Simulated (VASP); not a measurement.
VASP runs on Al₂Cu (space group I4/mcm) share one base input (PBE GGA, plane waves, VASP's PBE PAW potentials (set 64)) and change the settings named in each case.

INCAR:
```
# general
SYSTEM   =  Al2Cu
PREC     =  Accurate
ENCUT    =  300
LREAL    =  .FALSE.
LASPH    =  .TRUE.

# electronic loop
EDIFF    =  1E-6
NELM     =  100
ALGO     =  Normal
LMAXMIX  =  4

# smearing
ISMEAR   =  -1
SIGMA    =  0.1

# functional
GGA      =  PE

# ions
ISIF     =  2

# output
LWAVE    =  .FALSE.
LCHARG   =  .FALSE.
```

File POSCAR:
```
Al2Cu
1
   -3.0345870000     3.0345870000     2.4212090000
    3.0345870000    -3.0345870000     2.4212090000
    3.0345870000     3.0345870000    -2.4212090000
Al Cu
4 2
Direct
  0.8413900000   0.6586100000   0.5000000000
  0.1586100000   0.3413900000   0.5000000000
  0.6586100000   0.1586100000   0.8172200000
  0.3413900000   0.8413900000   0.1827800000
  0.2500000000   0.2500000000   0.0000000000
  0.7500000000   0.7500000000   0.0000000000
```

KPOINTS:
```
Automatic mesh
0
Gamma
10 10 10
0 0 0
```

POTCAR, in this order: Al Cu (PBE.64 set). Program: vasp_std.

```
change                                                                                                        E(σ→0) (eV/atom)  pressure (GPa)  largest force (eV/Å)  −TS (eV)
------------------------------------------------------------------------------------------------------------  ----------------  --------------  --------------------  --------
base run                                                                                                               -3.8945           -0.59                 0.033   -0.0630
EDIFF = 1E-09, ENCUT = 420, KPOINTS 14×14×14 Γ-centred mesh                                                            -3.8958            0.33                 0.036   -0.0662
ENCUT = 180, ISMEAR = 0, SIGMA = 0.5, KPOINTS 6×6×6 Γ-centred mesh                                                     -2.1896         -168.76                 0.003   -0.2091
ENCUT = 150, ISMEAR = 1, SIGMA = 0.136, KPOINTS 8×8×8 Γ-centred mesh                                                    4.3202         -558.65                 0.028    0.0013
ENCUT = 240, GGA removed, KPOINTS 2×2×2 Γ-centred mesh, POTCAR Al Cu (LDA.64 set)                                      -4.5266          -22.20                 0.139   -0.0823
GGA removed, SIGMA = 0.2, KPOINTS 4×4×4 Γ-centred mesh shifted by (0.5, 0.5, 0.5), POTCAR Al Cu (LDA.64 set)           -4.5559           -6.58                 0.101   -0.2029
```
 Energies of different potentials or functionals have different zeros.  At 300 eV the pressure can carry a Pulay error. Cutoffs of 150 and 180 eV are far too low for Cu: the energies and huge negative pressures of those rows are artefacts of the basis, not properties of Al₂Cu. The 240 eV row also suffers from its low cutoff and its coarse 2×2×2 mesh.

Left out are runs that ran out of time, are held back, or changed the cell or the kind of run, fixed moments of cells without a moment, rows past the twelfth, gaps on odd meshes, pressures of charged cells and columns that move by less than the noise.

The structure comes from a computed database's Al2Cu entry; how it stands against other phases isn't given here. The cell was not relaxed at this level, its lattice was scaled by up to 2.5 %.
